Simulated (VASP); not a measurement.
These are revPBE GGA, VASP's PBE PAW potentials (set 64) (plane waves; VASP) values and carry that method's errors.

Input for VASP

### KPOINTS
```
Automatic mesh
0
Gamma
1 1 1
0 0 0
```

INCAR:
```
# general
SYSTEM   =  Na atom
PREC     =  Normal
ENCUT    =  520
LREAL    =  .FALSE.
LASPH    =  .TRUE.
ISYM     =  0

# electronic loop
EDIFF    =  1E-6
NELM     =  200
ALGO     =  All

# smearing
ISMEAR   =  0
SIGMA    =  0.01

# functional
GGA      =  RE

# spin
ISPIN    =  2
MAGMOM   =  1
NUPDOWN  =  1

# output
LWAVE    =  .FALSE.
LCHARG   =  .FALSE.
LORBIT   =  10
```

POSCAR:
```
Na atom
1
   12.0000000000     0.0000000000     0.0000000000
    0.0000000000    12.5000000000     0.0000000000
    0.0000000000     0.0000000000    13.0000000000
Na
1
Direct
  0.0000000000   0.0000000000   0.0000000000
```

POTCAR, in this order: Na_pv (PBE.64 set). Program: vasp_gam. Read from the step before: WAVECAR.

Output of the run:

File OSZICAR:
```
       N       E                     dE             d eps       ncg     rms           ort
SDA:   1    -0.218578253121E+00   -0.21858E+00    0.00000E+00     8   0.678E-02   0.000E+00
CGA:   2    -0.219822121044E+00   -0.12439E-02   -0.12442E-02     8   0.416E-02   0.181E-04
CGA:   3    -0.220521996655E+00   -0.69988E-03   -0.70039E-03     8   0.710E-03   0.169E-04
CGA:   4    -0.220668541277E+00   -0.14654E-03   -0.14648E-03     8   0.217E-03   0.694E-05
CGA:   5    -0.220726235491E+00   -0.57694E-04   -0.57898E-04     8   0.445E-04  -0.301E-05
CGA:   6    -0.220734717527E+00   -0.84820E-05   -0.84937E-05     8   0.980E-05   0.111E-05
CGA:   7    -0.220737363618E+00   -0.26461E-05   -0.25843E-05     8   0.487E-05   0.113E-05
CGA:   8    -0.220738905526E+00   -0.15419E-05   -0.15152E-05     8   0.139E-05   0.369E-06
CGA:   9    -0.220739295097E+00   -0.38957E-06   -0.38712E-06     8   0.268E-06   0.522E-07
   1 F= -.22073930E+00 E0= -.22073930E+00  d E =-.410580E-21  mag=     1.0000
```

**OUTCAR**
```
------------------------ aborting loop because EDIFF is reached ----------------------------------------
  FORCE on cell =-STRESS in cart. coord.  units (eV):
  Direction    XX          YY          ZZ          XY          YZ          ZX
  --------------------------------------------------------------------------------------
  Total       -0.0235969     -0.0119346     -0.0080196      0.0000000     -0.0000000      0.0000000
  in kB       -0.0193879     -0.0098058     -0.0065891      0.0000000     -0.0000000      0.0000000
  external PRESSURE =      -0.0119276 kB  Pullay stress =       0.0000000 kB
  volume of cell :     1950.00
      direct lattice vectors                 reciprocal lattice vectors
    12.000000000  0.000000000  0.000000000     0.083333333  0.000000000  0.000000000
     0.000000000 12.500000000  0.000000000     0.000000000  0.080000000  0.000000000
     0.000000000  0.000000000 13.000000000     0.000000000  0.000000000  0.076923077
 POSITION                                       TOTAL-FORCE (eV/Angst)
 -----------------------------------------------------------------------------------
      0.00000      0.00000      0.00000         0.000000      0.000000     -0.000000
 -----------------------------------------------------------------------------------
    total drift:                                0.000000      0.000000     -0.000000
  FREE ENERGIE OF THE ION-ELECTRON SYSTEM (eV)
  ---------------------------------------------------
  free  energy   TOTEN  =        -0.2207392951 eV

  energy  without entropy=       -0.2207392951  energy(sigma->0) =       -0.22073930

 total charge

# of ion       s       p       d       tot
------------------------------------------
    1        0.109   5.941   0.000   6.050

 magnetization (x)

# of ion       s       p       d       tot
------------------------------------------
    1        0.109   0.000   0.000   0.110
```
(Selected blocks of OUTCAR.)

### OUTCAR
```
 val. band max:       -2.9489940286   @ k =   0.0000   0.0000   0.0000

 cond. band min:      -1.5139061705   @ k =   0.0000   0.0000   0.0000


 Fermi energy:        -2.8827397880

 spin component 1

 k-point     1 :       0.0000    0.0000    0.0000
  band No.  band energies     occupation
      1     -28.4862      1.00000
      2     -28.4861      1.00000
      3     -28.4860      1.00000
      4      -2.9490      1.00000
      5      -0.8475      0.00000
      6      -0.8340      0.00000
      7      -0.8165      0.00000
      8      -0.4169      0.00000

 Fermi energy:       -28.3105839508

 spin component 2

 k-point     1 :       0.0000    0.0000    0.0000
  band No.  band energies     occupation
      1     -28.4107      1.00000
      2     -28.4106      1.00000
      3     -28.4105      1.00000
      4      -1.5139      0.00000
      5       0.2547      0.00000
      6       0.7751      0.00000
      7       0.8404      0.00000
      8       1.0251      0.00000
```

The atom is in its ground state, a doublet with a filled 2p shell and one 3s electron.

The cell is a free atom in a box.
